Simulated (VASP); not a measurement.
# Ir3Ru4 (an interface model) in VASP: relaxation of the atoms with PBE

Aim: the relaxation of the atoms of Ir3Ru4 (an interface model) with PBE.

Everything below comes from runs of VASP 6.6.1. Logs are shortened: lines on timing, memory, paths and dates and some standing lists are left out, and cuts for length are marked.

### Step 1. Starting point

The cell holds a interface, 7 atoms: a = 2.719 Å, b = 2.719 Å, c = 25.752 Å, α = 90.00°, β = 90.00°, γ = 120.00°.

The cell was built by a generator and needn't be a form met in nature.

### Step 2. Relaxation of the atoms, PBE

INCAR

```
ALGO = Normal
DIPOL = 0.5 0.5 0.496
EDIFF = 1E-6
EDIFFG = -0.02
ENCUT = 520
GGA = PE
IBRION = 2
IDIPOL = 3
ISIF = 2
ISMEAR = 1
KPAR = 2
LASPH = T
LCHARG = F
LDIPOL = T
LREAL = F
LWAVE = F
NELM = 120
NSW = 90
PREC = Accurate
SIGMA = 0.1
```

KPOINTS

```
k-points
0
Gamma
  14 14 1
```

POSCAR

```
Ir3Ru4
1.0
    2.7193470000      0.0000000000      0.0000000000
   -1.3596735000      2.3550235400      0.0000000000
    0.0000000000      0.0000000000     25.7524302000
Ru Ir
4 3
Selective dynamics
Direct
    0.3333330000      0.6666670000      0.2329877200  F F F
    0.6666670000      0.3333330000      0.3164044300  T T T
    0.3333330000      0.6666670000      0.3998211400  T T T
    0.6666670000      0.3333330000      0.4832378500  T T T
    0.6666670000      0.3333330000      0.5919654600  T T T
    0.3333340000      0.6666660000      0.6794908300  T T T
    0.0000000000      1.0000000000      0.7670122800  T T T
```

Potentials or basis: VASP PAW PBE potentials, release 64 (Ru_pv, Ir).

Command:

```console
$ cat potpaw_PBE.64/Ru_pv/POTCAR potpaw_PBE.64/Ir/POTCAR > POTCAR
$ mpirun -np 2 vasp_std > vasp.out
```

OUTCAR:

```text
EDIFF = 1E-6
   EDIFFG = -0.02
   ENCUT = 520
   GGA = PE
   IBRION = 2
   ISIF = 2
   ISMEAR = 1
   LASPH = T
   LREAL = F
   NELM = 120
   NSW = 90
   PREC = Accurate

 ion  position               nearest neighbor table
   1  0.333  0.667  0.233-   2 2.66   2 2.66   2 2.66
   2  0.667  0.333  0.316-   1 2.66   3 2.66   1 2.66   3 2.66   1 2.66   3 2.66
   3  0.333  0.667  0.400-   2 2.66   4 2.66   2 2.66   4 2.66   2 2.66   4 2.66
   4  0.667  0.333  0.483-   3 2.66   3 2.66   3 2.66   5 2.80
   5  0.667  0.333  0.592-   6 2.75   6 2.75   6 2.75   4 2.80
   6  0.333  0.667  0.679-   7 2.75   7 2.75   7 2.75   5 2.75   5 2.75   5 2.75
   7  0.000  0.000  0.767-   6 2.75   6 2.75   6 2.75

  LATTYP: Found a hexagonal cell.
 ALAT       =     2.7193470000
 C/A-ratio  =     9.4700787358

  Lattice vectors:

 A1 = (   2.7193470000,   0.0000000000,   0.0000000000)
 A2 = (  -1.3596735000,   2.3550235400,   0.0000000000)
 A3 = (   0.0000000000,   0.0000000000,  25.7524302000)

Analysis of symmetry for initial positions (statically):
=====================================================================
 Subroutine PRICEL returns:
 Original cell was already a primitive cell.

 Routine SETGRP: Setting up the symmetry group for a
 hexagonal supercell.

 Subroutine GETGRP returns: Found  6 space group operations
 (whereof  6 operations were pure point group operations)
 out of a pool of 24 trial point group operations.

The static configuration has the point symmetry C_3v.

Analysis of symmetry for dynamics (positions and initial velocities):
=====================================================================
 Subroutine PRICEL returns:
 Original cell was already a primitive cell.

 Routine SETGRP: Setting up the symmetry group for a
 hexagonal supercell.

 Subroutine GETGRP returns: Found  6 space group operations
 (whereof  6 operations were pure point group operations)
 out of a pool of 24 trial point group operations.

The dynamic configuration has the point symmetry C_3v.

Analysis of constrained symmetry for selective dynamics:
=====================================================================
 Subroutine PRICEL returns:
 Original cell was already a primitive cell.

 Routine SETGRP: Setting up the symmetry group for a
[... 143 lines left out ...]
   IVDW    =     0    specifies the selected vdW correction
   LEPSILON=     F    determine dielectric tensor
   LRPA    =     F    only Hartree local field effects (RPA)
 conjugate gradient relaxation of ions
 non-spin polarized calculation
 Methfessel and Paxton  Order N= 1 SIGMA  =   0.10
  energy-cutoff  :      520.00
  volume of cell :      164.92
 maximum number of plane-waves:      4477
   NGX = 11   NGY = 11   NGZ = 95

--------------------------------------- Ionic step        1  -------------------------------------------

 number of electron      83.0000001 magnetization

 Free energy of the ion-electron system (eV)
  ---------------------------------------------------
  ext. energy  EPLUGINS =         0.00000000
  ---------------------------------------------------
  free energy    TOTEN  =       -60.67851969 eV

  energy without entropy =      -60.67596346  energy(sigma->0) =      -60.67766761

------------------------ aborting loop because EDIFF is reached ----------------------------------------

  FORCE on cell =-STRESS in cart. coord.  units (eV):
  Direction    XX          YY          ZZ          XY          YZ          ZX
  --------------------------------------------------------------------------------------
  -------------------------------------------------------------------------------------
  Total       -5.1157492     -5.1157490     -8.9007599      0.0000000     -0.0000000      0.0000000
  in kB      -49.6983225    -49.6983207    -86.4688272      0.0000000     -0.0000000      0.0000000
  external PRESSURE =     -61.9551568 kB  Pullay stress =       0.0000000 kB
[... 104 lines left out ...]
  FREE ENERGIE OF THE ION-ELECTRON SYSTEM (eV)
  ---------------------------------------------------
  free  energy   TOTEN  =       -60.7581477252 eV

  energy  without entropy=      -60.7545612852  energy(sigma->0) =      -60.75695225

 vacuum level on the upper side and lower side of the slab       (xc-potential included)        -0.072        -0.639

 dipolmoment           0.000000      0.000000     -0.048367 electrons x Angstroem

[... ionic steps 4 to 15 ...]

--------------------------------------- Ionic step       16  -------------------------------------------

 number of electron      83.0000013 magnetization

------------------------ aborting loop because EDIFF is reached ----------------------------------------
[... 77 lines left out ...]
--------------------------------------- Ionic step       18  -------------------------------------------

 number of electron      83.0000009 magnetization

 dipolmoment           0.000000      0.000000      0.017906 electrons x Angstroem

 Free energy of the ion-electron system (eV)
  ---------------------------------------------------
  ext. energy  EPLUGINS =         0.00000000
  ---------------------------------------------------
  free energy    TOTEN  =       -60.94606709 eV

  energy without entropy =      -60.94197351  energy(sigma->0) =      -60.94470256

 E-fermi :   4.7247     XC(G=0):  -9.1098

 val. band max:        4.7130255785   @ k =   0.3571   0.0714   0.0000
 cond. band min:       4.7255035868   @ k =   0.4286   0.0714   0.0000
 fundamental gap:      0.0124780083
 Fermi energy:         4.7247097913

 k-point     1 :       0.0000    0.0000    0.0000
  band No.  band energies     occupation
      1     -38.8887      2.00000
      2     -38.4599      2.00000
      3     -38.1255      2.00000
      4     -38.1255      2.00000
      5     -38.0017      2.00000
      6     -37.9111      2.00000
[... 1237 lines left out ...]
     48      10.2277      0.00000
     49      10.2720      0.00000

------------------------ aborting loop because EDIFF is reached ----------------------------------------

 vacuum level on the upper side and lower side of the slab       (xc-potential included)         0.180        -0.424

  FORCE on cell =-STRESS in cart. coord.  units (eV):
  Direction    XX          YY          ZZ          XY          YZ          ZX
  --------------------------------------------------------------------------------------
  -------------------------------------------------------------------------------------
  Total       -2.7853438     -2.7853437     -0.0378037      0.0000000      0.0000000      0.0000000
  in kB      -27.0589720    -27.0589710     -0.3672541      0.0000000      0.0000000      0.0000000
  external PRESSURE =     -18.1617324 kB  Pullay stress =       0.0000000 kB
[... 22 lines left out ...]
  FREE ENERGIE OF THE ION-ELECTRON SYSTEM (eV)
  ---------------------------------------------------
  free  energy   TOTEN  =       -60.9460670871 eV

  energy  without entropy=      -60.9419735105  energy(sigma->0) =      -60.94470256

 reached required accuracy - stopping structural energy minimisation

 vacuum level on the upper side and lower side of the slab        10.149         9.543
```

OSZICAR:

```text
N       E                     dE             d eps       ncg     rms          rms(c)
DAV:   1     0.972517377013E+03    0.97252E+03   -0.46616E+04  2752   0.166E+03
DAV:   2    -0.690770035097E+01   -0.97943E+03   -0.95255E+03  2379   0.522E+02
DAV:   3    -0.627858024682E+02   -0.55878E+02   -0.52353E+02  3246   0.117E+02
DAV:   4    -0.663464651210E+02   -0.35607E+01   -0.34087E+01  3128   0.246E+01
[... 358 lines left out ...]
DAV:   6    -0.609460925552E+02   -0.68602E-06   -0.53261E-05  3068   0.438E-02    0.502E-02
DAV:   7    -0.609460844574E+02    0.80978E-05   -0.55824E-05  3332   0.534E-02    0.340E-02
DAV:   8    -0.609460692132E+02    0.15244E-04   -0.60271E-05  3125   0.554E-02    0.133E-02
DAV:   9    -0.609460673920E+02    0.18211E-05   -0.11561E-05  2619   0.218E-02    0.521E-03
DAV:  10    -0.609460670871E+02    0.30492E-06   -0.15826E-06  1498   0.109E-02
  18 F= -.60946067E+02 E0= -.60944703E+02  d E =-.898476E-04
```

It took 35 min on 2 MPI ranks of Intel Xeon Platinum 8488C (Sapphire Rapids), shared host; peak memory 0.35 GiB.

Results:

```
Free energy               : -60.9461 eV
Energy gained by relaxing : 38.2 meV/atom
Ionic steps               : 18
Band gap on the k mesh    : none (metal or under the smearing width)
```

The path:
| step | energy change (eV) | largest force (eV/Å) | pressure (GPa) |
| --- | --- | --- | --- |
| 1 | 0.0000 | 0.6155 | -6.20 |
| 2 | -0.0470 | 0.5226 | -6.30 |
| 3 | -0.0796 | 0.6917 | -6.16 |
| 4 | -0.1158 | 0.4587 | -6.26 |
| 5 | -0.1304 | 0.6075 | -6.20 |
| 6 | -0.1589 | 0.7947 | -5.79 |
| 7 | -0.1687 | 0.9500 | -5.29 |
| 8 | -0.1851 | 0.8639 | -4.81 |
| 9 | -0.1928 | 0.7560 | -4.18 |
| 10 | -0.2029 | 0.6904 | -4.06 |
| 11 | -0.2264 | 0.4731 | -3.65 |
| 12 | -0.2396 | 0.6181 | -2.67 |
| 13 | -0.2507 | 0.5407 | -2.43 |
| 14 | -0.2609 | 0.2856 | -1.66 |
| 15 | -0.2615 | 0.3086 | -1.83 |
| 16 | -0.2661 | 0.1603 | -1.82 |
| 17 | -0.2675 | 0.0317 | -1.79 |
| 18 | -0.2675 | 0.0204 | -1.82 |

Final structure:
```yaml
crystal:
  lattice:
    - [2.71935, 0.00000, 0.00000]
    - [-1.35967, 2.35502, 0.00000]
    - [0.00000, 0.00000, 25.75243]
  atoms:
    - { symbol: Ru, position: [0.33333, 0.66667, 0.23299] }
    - { symbol: Ru, position: [0.66667, 0.33333, 0.31368] }
    - { symbol: Ru, position: [0.33333, 0.66667, 0.39635] }
    - { symbol: Ru, position: [0.66667, 0.33333, 0.47893] }
    - { symbol: Ir, position: [0.66667, 0.33333, 0.57634] }
    - { symbol: Ir, position: [0.33333, 0.66667, 0.66252] }
    - { symbol: Ir, position: [0.00000, 0.00000, 0.74857] }
```

Levels at points of the mesh, in eV from the Fermi level:
| k point | band 38 | band 39 | band 40 | band 41 | band 42 | band 43 |
| --- | --- | --- | --- | --- | --- | --- |
| (0.00, 0.00, 0.00) | -2.02 | -1.20 | -1.20 | -0.89 | -0.89 | -0.78 |
| (0.50, 0.00, 0.00) | 0.57 | 1.06 | 1.15 | 1.34 | 1.38 | 1.43 |
